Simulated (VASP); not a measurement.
Level of theory: PBE GGA, VASP's PBE PAW potentials (set 64) (plane waves; VASP).

Input for VASP

File KPOINTS:
```
Automatic mesh
0
Gamma
6 6 4
0 0 0
```

**POSCAR**
```
AlN
1.0
  3.0932370000   0.0000000000   0.0000000000
 -1.5466180000   2.6788210000   0.0000000000
  0.0000000000   0.0000000000   4.9602680000
Al N
2 2
Cart
  1.5466202133   0.8929394404   2.4766122097
 -0.0000012133   1.7858815596   4.9567462097
  1.5466202133   0.8929394404   4.3685576303
 -0.0000012133   1.7858815596   1.8884236303
```

**KPOINTS_OPT**
```
k-points along high-symmetry lines
6
Line-mode
Reciprocal
  0.000000   0.000000   0.000000 ! GAMMA
  0.500000   0.000000   0.000000 ! M

  0.500000   0.000000   0.000000 ! M
  0.333333   0.333333   0.000000 ! K

  0.333333   0.333333   0.000000 ! K
  0.000000   0.000000   0.000000 ! GAMMA

  0.000000   0.000000   0.000000 ! GAMMA
  0.000000   0.000000   0.500000 ! A

  0.000000   0.000000   0.500000 ! A
  0.500000   0.000000   0.500000 ! L

  0.500000   0.000000   0.500000 ! L
  0.333333   0.333333   0.500000 ! H

  0.333333   0.333333   0.500000 ! H
  0.000000   0.000000   0.500000 ! A

  0.500000   0.000000   0.500000 ! L
  0.500000   0.000000   0.000000 ! M

  0.333333   0.333333   0.500000 ! H
  0.333333   0.333333   0.000000 ! K
```

**INCAR**
```
! general
SYSTEM  =  AlN
PREC    =  Accurate
ENCUT   =  400
LREAL   =  .FALSE.
LASPH   =  .TRUE.   ! aspherical one-centre terms

! electronic loop
EDIFF   =  1E-6
NELM    =  100   ! most electronic steps
ALGO    =  Normal   ! blocked Davidson

! smearing
ISMEAR  =  -1   ! Fermi-Dirac
SIGMA   =  0.02   ! width (eV)

! functional
GGA     =  PE   ! PBE

! ions
ISIF    =  2

! output
LWAVE   =  .FALSE.
LCHARG  =  .FALSE.
```

POTCAR, in this order: Al N (PBE.64 set). Program: vasp_std.

At this cut-off the stress carries a Pulay error, which pulls relaxed volumes low.

What does the run give for the energy per atom (σ→0), pressure, band gap (over mesh and band path)?

| Quantity | Value |
|---|---|
| energy per atom (σ→0) | -7.437 eV/atom |
| band gap (over mesh and band path) | 4.35 eV |
| pressure | 3.52 GPa |

### OSZICAR
```
...
DAV:  10    -0.297468339339E+02   -0.52885E-03   -0.21570E-03   576   0.352E-01    0.141E-01
DAV:  11    -0.297467658545E+02    0.68079E-04   -0.19576E-04   584   0.106E-01    0.345E-02
DAV:  12    -0.297467672313E+02   -0.13768E-05   -0.62486E-06   556   0.246E-02    0.692E-03
DAV:  13    -0.297467667527E+02    0.47860E-06   -0.58485E-06   584   0.176E-02
   1 F= -.29746767E+02 E0= -.29746767E+02  d E =-.194970E-11
       N       E                     dE             ncg
       N       E                     dE             ncg
       N       E                     dE             ncg
```

The structure is wurtzite AlN from a computed database's entry, with the cell uniformly compressed; how it stands against other phases isn't given here. The cell was not relaxed at this level, so the pressure and gap belong to this compressed cell, not to equilibrium.
